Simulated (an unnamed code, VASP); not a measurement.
**Hg2SeO: VASP beside the unnamed code**

The input INCAR:

```
SYSTEM = Hg2SeO
PREC = Accurate ; ENCUT = 520
EDIFF = 1E-6 ; ISMEAR = -1
SIGMA = 0.02 ; LREAL = .False.
LASPH = .True. ; NELM = 100
ALGO = Fast ; ISIF = 2
LWAVE = .False. ; LCHARG = .False.
GGA = PE ; NBANDS = 26
```

File KPOINTS:

```
regular mesh
0
Gamma
  8 8 8
  0 0 0
```

POSCAR

```
Hg2SeO
1.0
    1.9027849804      1.0985734206      6.4605908033
   -1.9027849804      1.0985734206      6.4605908033
    0.0000000000     -2.1971468413      6.4605908033
O Se Hg
1 1 2
Direct
   -0.0037477411     -0.0037477411     -0.0037477411
    0.5074511314      0.5074511314      0.5074511314
    0.6388985105      0.6388985105      0.6388985105
    0.1073980990      0.1073980990      0.1073980990
```

Input for the unnamed code:

```yaml
crystal:
  lattice:
    - [1.9027849804, 1.0985734206, 6.4605908033]
    - [-1.9027849804, 1.0985734206, 6.4605908033]
    - [0.0, -2.1971468413, 6.4605908033]
  atoms:
    - { symbol: O, position: [-0.0037477411, -0.0037477411, -0.0037477411] }
    - { symbol: Se, position: [0.5074511314, 0.5074511314, 0.5074511314] }
    - { symbol: Hg, position: [0.6388985105, 0.6388985105, 0.6388985105] }
    - { symbol: Hg, position: [0.107398099, 0.107398099, 0.107398099] }
kpoints:
  mp_grid: { grid: [8, 8, 8] }
  band_path:
    path:
      - [0.0, 0.0, 0.0]
      - [-0.5, -0.5, -0.5]
      - [-0.5, -0.185942912, -0.814057088]
      - [-0.185942912, 0.185942912, -0.5]
      - [0.0, 0.0, -0.5]
      - [0.0, 0.342971456, -0.342971456]
      - [-0.342971456, 0.0, -0.657028544]
      - [-0.5, 0.0, -0.5]
      - [0.0, 0.0, -0.15]
    npoints: 1
hamiltonian:
  xc: pbe
scf:
  occupations: { method: fermi_dirac, width: 0.02 }
  n_extra_bands: 5
output:
  forces: true
  stress: true
  eigenvalues: true
```

Change from the starting cell: hydrostatic strain -4.2%.

Alike in both runs: task single point; functional PBE; k mesh 8 × 8 × 8; occupations fermi-dirac, width 0.02 eV; no spin polarisation.

|  | VASP | unnamed code |
| --- | --- | --- |
| version | VASP 6.6.1 | unnamed code |
| potentials or method | VASP PAW PBE potentials, release 64 (O, Se, Hg) | plane waves, PAW |
| plane-wave cutoff (eV) | 520 | 420 |
| valence electrons in the cell | 36 | 62 |

```csv
,VASP,unnamed code,unnamed code less VASP
pressure (GPa),14.5,13.6,-0.90
largest component of the traceless stress (GPa),1.07,0.89,-0.178
rms of the force components (eV/Å),0.066,0.037,-0.0291
```

Atom by atom the forces differ by 0.030 eV/Å (rms over components). The two sets of potentials don't hold the same shells in valence.

Spin-orbit coupling is left out, which matters for the levels of Hg.
